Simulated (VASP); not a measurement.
A 71-atom supercell of GaN (wurtzite) holds C on the Ga site with a neighbouring N vacancy in charge state +0. It is relaxed twice, with the total moment held at 0 and at 2 μB. Computed with PBE GGA, VASP's PBE PAW potentials (set 64) (plane waves; VASP). Numerical set-up: PREC = Normal, LREAL = Auto, ISYM = 0, EDIFF = 1E-5, 400 eV cut-off, 1×1×1 Γ-centred mesh, Gaussian smearing of 0.050 eV, potentials Ga N C.

The supercell is sampled at Γ alone, which is coarse: total energies, pressure and levels can be off, energies of defects by several tenths of an eV.

### Question
Which spin state lies lower, and by how much?

### Answer
The state with 0 μB lies lower, by 0.78 eV.

The cell is a supercell with a defect, built from GaN (wurtzite).
